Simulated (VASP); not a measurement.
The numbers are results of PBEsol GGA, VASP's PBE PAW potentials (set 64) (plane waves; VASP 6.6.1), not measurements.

Input for VASP

### INCAR
```
ALGO=Normal
EDIFF=1E-6
ENCUT=400
GGA=PS
ISIF=2
ISMEAR=0
LASPH=.TRUE.
LCHARG=.FALSE.
LORBIT=11
LREAL=.FALSE.
LWAVE=.TRUE.
NELM=100
PREC=Accurate
SIGMA=0.05
SYSTEM=Si
```

**KPOINTS_OPT**
```
k-points along high-symmetry lines
15
Line-mode
Reciprocal
  0.000000   0.000000   0.000000 ! GAMMA
  0.500000   0.500000   0.000000 ! S

  0.000000   0.000000   0.000000 ! GAMMA
  0.000000   0.000000   0.500000 ! Z

  0.000000   0.000000   0.000000 ! GAMMA
  0.500000   0.000000   0.000000 ! X

  0.000000   0.000000   0.000000 ! GAMMA
  0.000000   0.500000   0.000000 ! Y

  0.000000   0.000000   0.000000 ! GAMMA
  0.500000   0.000000   0.500000 ! U

  0.000000   0.000000   0.000000 ! GAMMA
  0.000000   0.500000   0.500000 ! T

  0.500000   0.500000   0.000000 ! S
  0.500000   0.500000   0.500000 ! R

  0.000000   0.000000   0.500000 ! Z
  0.500000   0.500000   0.500000 ! R
```

### POSCAR
```
Si
1
    3.7381557075     0.0000000000     0.0000000000
    0.0000000000     3.7381557075     0.0000000000
    0.0000000000     0.0000000000     5.5489323455
Si
4
Direct
  0.0000000000   0.0000000000   0.0000000000
  0.5000000000   0.0000000000   0.2500000000
  0.5000000000   0.5000000000   0.5000000000
  0.0000000000   0.5000000000   0.7500000000
```

File KPOINTS:
```
Automatic mesh
0
G
  6 6 4
```

POTCAR, in this order: Si (PBE.64 set). Program: vasp_std.

The resulting files:

File OSZICAR:
```
       N       E                     dE             d eps       ncg     rms          rms(c)
DAV:   1     0.221665290840E+02    0.22167E+02   -0.51630E+03   720   0.858E+02
DAV:   2    -0.214390997627E+02   -0.43606E+02   -0.40496E+02  1028   0.129E+02
DAV:   3    -0.233551238232E+02   -0.19160E+01   -0.18481E+01   928   0.250E+01
DAV:   4    -0.233858293128E+02   -0.30705E-01   -0.30678E-01   888   0.396E+00
DAV:   5    -0.233863840420E+02   -0.55473E-03   -0.55454E-03   912   0.461E-01    0.732E+00
DAV:   6    -0.230461699336E+02    0.34021E+00   -0.16547E-01   792   0.227E+00    0.442E+00
DAV:   7    -0.228952355682E+02    0.15093E+00   -0.31309E-01   804   0.318E+00    0.280E-01
DAV:   8    -0.228960472368E+02   -0.81167E-03   -0.17235E-02   820   0.895E-01    0.918E-02
DAV:   9    -0.228961653977E+02   -0.11816E-03   -0.48353E-04   896   0.154E-01    0.778E-02
DAV:  10    -0.228962034599E+02   -0.38062E-04   -0.10882E-04   788   0.665E-02    0.377E-02
DAV:  11    -0.228962039329E+02   -0.47298E-06   -0.22500E-06   784   0.112E-02
   1 F= -.22896204E+02 E0= -.22896204E+02  d E =-.666654E-06
       N       E                     dE             ncg
       N       E                     dE             ncg
       N       E                     dE             ncg
       N       E                     dE             ncg
```

OUTCAR:
```
------------------------ aborting loop because EDIFF is reached ----------------------------------------
  FORCE on cell =-STRESS in cart. coord.  units (eV):
  Direction    XX          YY          ZZ          XY          YZ          ZX
  --------------------------------------------------------------------------------------
  Total        2.5420485      2.5420485     -0.0119012      0.0000000      0.0000000      0.0000000
  in kB       52.5255017     52.5255017     -0.2459114      0.0000000      0.0000000      0.0000000
  external PRESSURE =      34.9350307 kB  Pullay stress =       0.0000000 kB
  volume of cell :       77.54
      direct lattice vectors                 reciprocal lattice vectors
     3.738155707  0.000000000  0.000000000     0.267511596  0.000000000  0.000000000
     0.000000000  3.738155707  0.000000000     0.000000000  0.267511596  0.000000000
     0.000000000  0.000000000  5.548932345     0.000000000  0.000000000  0.180214848
 POSITION                                       TOTAL-FORCE (eV/Angst)
 -----------------------------------------------------------------------------------
      0.00000      0.00000      0.00000         0.000000     -0.000000      0.000000
      1.86908      0.00000      1.38723         0.000000      0.000000      0.000000
      1.86908      1.86908      2.77447        -0.000000      0.000000      0.000000
      0.00000      1.86908      4.16170        -0.000000      0.000000     -0.000000
 -----------------------------------------------------------------------------------
    total drift:                               -0.000000      0.000000     -0.000000
  FREE ENERGIE OF THE ION-ELECTRON SYSTEM (eV)
  ---------------------------------------------------
  free  energy   TOTEN  =       -22.8962039329 eV

  energy  without entropy=      -22.8962032662  energy(sigma->0) =      -22.89620360

 total charge

# of ion       s       p       d       tot
------------------------------------------
    1        0.752   0.961   0.000   1.713
    2        0.752   0.961   0.000   1.713
    3        0.752   0.961   0.000   1.713
    4        0.752   0.961   0.000   1.713
--------------------------------------------------
tot          3.008   3.846   0.000   6.854
```
(Selected blocks of OUTCAR.)

The compound is Si in the diamond structure. This cell is a film held at an in-plane strain of -3 % and -3 %.
